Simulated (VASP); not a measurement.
Runs of VASP 6.6.1 on HPtBr3. The structure is cubic, space group Pm-3m (No. 221). The conventional cell has a = 4.684 Å, b = 4.684 Å, c = 4.684 Å, α = 90.00°, β = 90.00°, γ = 90.00°. Around H (site symmetry m-3m) lie 6 Br at 2.34 Å. Pt (site symmetry m-3m) has 12 Br at 3.31 Å as nearest neighbours. Br (site symmetry 4/mmm) has 2 H at 2.34 Å as nearest neighbours. The cell was built by a generator and needn't be a form met in nature.

```tsv
task	level	potentials or basis	cell	cutoff (eV)	smearing	gap on the mesh (eV)	pressure (GPa)
relaxation of the atoms	PBEsol	VASP PAW PBE potentials, release 64 (H, Pt, Br)	atoms relaxed	520	gaussian 0.05 eV	none	-6.1
relaxation of cell and atoms	PBE	VASP PAW PBE potentials, release 64 (H, Pt, Br)	relaxed	600	gaussian 0.05 eV	none	0.0
density of states	PBE+ULG	VASP PAW PBE potentials, release 64 (H_h, Pt, Br)	as given	900	fermi-dirac 0.1 eV	none	(a)
single point	PBE	VASP PAW PBE potentials, release 64 (H, Pt, Br)	as given	520	fermi-dirac 0.05 eV	none	-2.2
```

Alike in all rows: no spin polarisation; k mesh 6 × 6 × 6.

Question: Fill in the values left out.

Answer: (a) -2.9.

Caveats: the relaxation stopped at its first step, so nothing moved (some runs); the PAW data sets were made with another functional, which shifts forces and pressure a little (some runs); atom-pairwise D2, TS and ULG terms overbind metals (some runs); pairwise dispersion overbinds metals, which lowers pressure and volume (some runs).

A k mesh can miss the band edges, and the runs leave out spin-orbit coupling on Br, Pt.

A gap of «none» marks a metal or a gap under the smearing width.

Run times: 4 timed runs behind this (inputs of 5 atoms) needed 38 s to 2.7 min of wall time each, on one MPI rank of Intel Xeon Platinum 8488C (Sapphire Rapids). For example: PBEsol relaxation, 38 s; PBE single point, 57 s; PBE cell relaxation, 2.7 min. Launch command of the longest: `mpirun -np 1 vasp_std > vasp.out`. The times give a sense of scale, and aren't a controlled comparison. The hosts were shared with other jobs.
